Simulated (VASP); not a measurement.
All values below come from PBE GGA, VASP's PBE PAW potentials (set 64) (plane waves; VASP).

A VASP calculation is set up with these files.

**INCAR**
```
ALGO = Normal
EDIFF = 1E-6
ENCUT = 300
GGA = PE
ISIF = 2
ISMEAR = 0
LASPH = .TRUE.
LCHARG = .FALSE.
LREAL = .FALSE.
LWAVE = .FALSE.
NBANDS = 18
NELM = 100
PREC = Accurate
SIGMA = 0.01
SYSTEM = Na2S
```

### POSCAR
```
Na2S
1
    0.0000000000     3.2540290000     3.2540290000
    3.2540290000     0.0000000000     3.2540290000
    3.2540290000     3.2540290000     0.0000000000
Na S
2 1
Direct
  0.2500000000   0.2500000000   0.2500000000
  0.7500000000   0.7500000000   0.7500000000
  0.0000000000   0.0000000000   0.0000000000
```

File KPOINTS:
```
Regular mesh
0
Gamma
  7 7 7
```

POTCAR, in this order: Na_pv S (PBE.64 set). Program: vasp_std.

The resulting files:

OUTCAR:
```
 ion  position               nearest neighbor table
   1  0.250  0.250  0.250-
   2  0.750  0.750  0.750-
   3  0.000  0.000  0.000-
  LATTYP: Found a face centered cubic cell.
 ALAT       =     6.5080580000
 Subroutine PRICEL returns:
 Original cell was already a primitive cell.
 Subroutine GETGRP returns: Found 48 space group operations
The static configuration has the point symmetry O_h .
The dynamic configuration has the point symmetry O_h .
 Subroutine INISYM returns: Found 48 space group operations
 Subroutine IBZKPT returns following result:
 Found     20 irreducible k-points:

 Following reciprocal coordinates:
            Coordinates               Weight
  0.000000  0.000000  0.000000      1.000000
  0.142857  0.000000  0.000000      8.000000
  0.285714  0.000000  0.000000      8.000000
  0.428571  0.000000  0.000000      8.000000
  0.142857  0.142857  0.000000      6.000000
  0.285714  0.142857  0.000000     24.000000
  0.428571  0.142857  0.000000     24.000000
 -0.428571  0.142857  0.000000     24.000000
 -0.285714  0.142857  0.000000     24.000000
 -0.142857  0.142857  0.000000     12.000000
  0.285714  0.285714  0.000000      6.000000
  0.428571  0.285714  0.000000     24.000000
 -0.428571  0.285714  0.000000     24.000000
 -0.285714  0.285714  0.000000     12.000000
  0.428571  0.428571  0.000000      6.000000
 -0.428571  0.428571  0.000000     12.000000
  0.428571  0.285714  0.142857     24.000000
 -0.428571  0.285714  0.142857     48.000000
 -0.428571  0.428571  0.142857     24.000000
 -0.285714  0.428571  0.142857     24.000000
   k-points           NKPTS =     20   k-points in BZ     NKDIM =     20   number of bands    NBANDS=     18
   number of dos      NEDOS =    301   number of ions     NIONS =      3
   total plane-waves  NPLWV =  21952
...
```

OSZICAR:
```
       N       E                     dE             d eps       ncg     rms          rms(c)
DAV:   1     0.127716703305E+03    0.12772E+03   -0.80784E+03   728   0.820E+02
DAV:   2    -0.206241138106E+01   -0.12978E+03   -0.12647E+03   812   0.256E+02
DAV:   3    -0.106814787809E+02   -0.86191E+01   -0.85877E+01   868   0.726E+01
DAV:   4    -0.108145602985E+02   -0.13308E+00   -0.13300E+00   936   0.975E+00
DAV:   5    -0.108168894788E+02   -0.23292E-02   -0.23291E-02   870   0.121E+00    0.375E+00
DAV:   6    -0.100128889043E+02    0.80400E+00   -0.14570E+00  1004   0.510E+00    0.301E+00
DAV:   7    -0.995978745876E+01    0.53101E-01   -0.23617E-01   856   0.196E+00    0.196E+00
DAV:   8    -0.996904168899E+01   -0.92542E-02   -0.18918E-02   754   0.103E+00    0.559E-01
DAV:   9    -0.996884624307E+01    0.19545E-03   -0.16406E-03   890   0.261E-01    0.291E-01
DAV:  10    -0.997038545814E+01   -0.15392E-02   -0.19063E-03   748   0.207E-01    0.987E-02
DAV:  11    -0.997043291007E+01   -0.47452E-04   -0.55387E-05   820   0.639E-02    0.181E-02
DAV:  12    -0.997045571917E+01   -0.22809E-04   -0.53361E-05   750   0.275E-02    0.284E-02
DAV:  13    -0.997045387216E+01    0.18470E-05   -0.45775E-06   786   0.818E-03    0.882E-03
DAV:  14    -0.997045367035E+01    0.20181E-06   -0.77166E-07   608   0.373E-03
   1 F= -.99704537E+01 E0= -.99704537E+01  d E =-.583602E-16
```

OUTCAR:
```
------------------------ aborting loop because EDIFF is reached ----------------------------------------
  FORCE on cell =-STRESS in cart. coord.  units (eV):
  Direction    XX          YY          ZZ          XY          YZ          ZX
  --------------------------------------------------------------------------------------
  Total        0.3233192      0.3233192      0.3233192      0.0000000      0.0000000     -0.0000000
  in kB        7.5170572      7.5170572      7.5170572      0.0000000      0.0000000     -0.0000000
  external PRESSURE =       7.5170572 kB  Pullay stress =       0.0000000 kB
  volume of cell :       68.91
      direct lattice vectors                 reciprocal lattice vectors
     0.000000000  3.254029000  3.254029000    -0.153655668  0.153655668  0.153655668
     3.254029000  0.000000000  3.254029000     0.153655668 -0.153655668  0.153655668
     3.254029000  3.254029000  0.000000000     0.153655668  0.153655668 -0.153655668
 POSITION                                       TOTAL-FORCE (eV/Angst)
 -----------------------------------------------------------------------------------
      1.62701      1.62701      1.62701         0.000000      0.000000     -0.000000
      4.88104      4.88104      4.88104        -0.000000     -0.000000      0.000000
      0.00000      0.00000      0.00000         0.000000      0.000000     -0.000000
 -----------------------------------------------------------------------------------
    total drift:                                0.000000      0.000000      0.000000
  FREE ENERGIE OF THE ION-ELECTRON SYSTEM (eV)
  ---------------------------------------------------
  free  energy   TOTEN  =        -9.9704536704 eV

  energy  without entropy=       -9.9704536704  energy(sigma->0) =       -9.97045367
```
(Selected blocks of OUTCAR.)

### OUTCAR
```
 val. band max:        0.2537238942   @ k =   0.0000   0.0000   0.0000

 cond. band min:       2.7871788297   @ k =   0.0000   0.0000   0.0000


 Fermi energy:         0.3061284437

 k-point     1 :       0.0000    0.0000    0.0000
  band No.  band energies     occupation
      1     -21.9442      2.00000
      2     -21.9442      2.00000
      3     -21.9442      2.00000
      4     -21.8877      2.00000
      5     -21.8876      2.00000
      6     -21.8876      2.00000
      7      -9.9098      2.00000
      8       0.2537      2.00000
      9       0.2537      2.00000
     10       0.2537      2.00000
     11       2.7872      0.00000
     12       8.0510      0.00000
     13       8.0511      0.00000
     14       8.0511      0.00000
     15       9.6487      0.00000
     16       9.6487      0.00000
     17      11.5560      0.00000
     18      11.5560      0.00000

 k-point     2 :       0.1429    0.0000    0.0000
  band No.  band energies     occupation
      1     -21.9424      2.00000
      2     -21.9415      2.00000
      3     -21.9415      2.00000
      4     -21.8920      2.00000
      5     -21.8906      2.00000
      6     -21.8906      2.00000
      7      -9.8635      2.00000
      8      -0.2121      2.00000
      9       0.2280      2.00000
     10       0.2280      2.00000
     11       3.3887      0.00000
     12       7.7703      0.00000
     13       8.1552      0.00000
     14       8.1552      0.00000
     15       9.2293      0.00000
     16       9.2293      0.00000
     17      11.0256      0.00000
     18      12.5988      0.00000

 k-point     3 :       0.2857    0.0000    0.0000
  band No.  band energies     occupation
      1     -21.9372      2.00000
      2     -21.9342      2.00000
      3     -21.9341      2.00000
      4     -21.9029      2.00000
      5     -21.8989      2.00000
      6     -21.8989      2.00000
      7      -9.7563      2.00000
      8      -0.9224      2.00000
      9       0.1713      2.00000
...
```

At this cut-off the stress carries a Pulay error, which pulls relaxed volumes low.

The structure comes from a computed database's Na2S entry; how it stands against other phases isn't given here. The cell was not relaxed at this level. The run is one of a series of settings (NBANDS = 18 against the base run), some of them coarse on purpose.
